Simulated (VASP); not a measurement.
Computed with PBE GGA, VASP's PBE PAW potentials (set 64) (plane waves; VASP 6.6.1).

VASP ran on this input.

INCAR:
```
SYSTEM = EuS
PREC = Accurate
ENCUT = 400
EDIFF = 1E-6
NELM = 100
ALGO = Normal
LREAL = .FALSE.
LASPH = .TRUE.
ISMEAR = 0
SIGMA = 0.05
GGA = PE
LMAXMIX = 6
LWAVE = .FALSE.
LCHARG = .FALSE.
IBRION = 2
ISIF = 3
NSW = 60
EDIFFG = -0.01
```

File POSCAR:
```
EuS
1
    0.0000000000     2.9379275563     2.9379275563
    2.9379275563     0.0000000000     2.9379275563
    2.9379275563     2.9379275563     0.0000000000
Eu S
1 1
Direct
  0.0000000000   0.0000000000   0.0000000000
  0.5000000000   0.5000000000   0.5000000000
```

### KPOINTS
```
Automatic mesh
0
Gamma
7 7 7
0 0 0
```

POTCAR, in this order: Eu_2 S (PBE.64 set). Program: vasp_std.

Output

File OSZICAR:
```
       N       E                     dE             d eps       ncg     rms          rms(c)
DAV:   1     0.621565724943E+02    0.62157E+02   -0.52929E+03   480   0.926E+02
DAV:   2    -0.424768834260E+01   -0.66404E+02   -0.61709E+02   672   0.267E+02
DAV:   3    -0.107831445045E+02   -0.65355E+01   -0.59273E+01   736   0.613E+01
DAV:   4    -0.109143119795E+02   -0.13117E+00   -0.13101E+00   672   0.732E+00
DAV:   5    -0.109159095538E+02   -0.15976E-02   -0.15957E-02   706   0.906E-01    0.137E+01
DAV:   6    -0.106188145416E+02    0.29710E+00   -0.89987E-01   696   0.564E+00    0.958E+00
DAV:   7    -0.106339727998E+02   -0.15158E-01   -0.17530E-01   749   0.279E+00    0.315E+00
DAV:   8    -0.106365929265E+02   -0.26201E-02   -0.24240E-02   687   0.106E+00    0.134E-01
DAV:   9    -0.106369387135E+02   -0.34579E-03   -0.74461E-04   567   0.231E-01    0.120E-01
DAV:  10    -0.106372626458E+02   -0.32393E-03   -0.48368E-04   574   0.168E-01    0.794E-02
DAV:  11    -0.106372523529E+02    0.10293E-04   -0.74162E-05   725   0.555E-02    0.220E-02
DAV:  12    -0.106372534142E+02   -0.10613E-05   -0.34414E-06   561   0.154E-02    0.105E-02
DAV:  13    -0.106372533830E+02    0.31207E-07   -0.46614E-07   389   0.756E-03
   1 F= -.10637253E+02 E0= -.10637253E+02  d E =-.106373E+02
```

### OUTCAR
```
------------------------ aborting loop because EDIFF is reached ----------------------------------------
  FORCE on cell =-STRESS in cart. coord.  units (eV):
  Direction    XX          YY          ZZ          XY          YZ          ZX
  --------------------------------------------------------------------------------------
  Total        0.0073183      0.0073183      0.0073183      0.0000000      0.0000000     -0.0000000
  in kB        0.2311882      0.2311882      0.2311882      0.0000000      0.0000000     -0.0000000
  external PRESSURE =       0.2311882 kB  Pullay stress =       0.0000000 kB
  volume of cell :       50.72
      direct lattice vectors                 reciprocal lattice vectors
     0.000000000  2.937927556  2.937927556    -0.170187995  0.170187995  0.170187995
     2.937927556  0.000000000  2.937927556     0.170187995 -0.170187995  0.170187995
     2.937927556  2.937927556  0.000000000     0.170187995  0.170187995 -0.170187995
  FREE ENERGIE OF THE ION-ELECTRON SYSTEM (eV)
  ---------------------------------------------------
  free  energy   TOTEN  =       -10.6372533830 eV

  energy  without entropy=      -10.6372533830  energy(sigma->0) =      -10.63725338

 reached required accuracy - stopping structural energy minimisation
```
(Selected blocks of OUTCAR.)

The 4f electrons are frozen in the core of the lanthanide potential, so 4f levels, which can set the real gap, and their magnetism are missing.

The compound is EuS in the rock salt structure. It was relaxed first. The start is the result of an earlier pass.
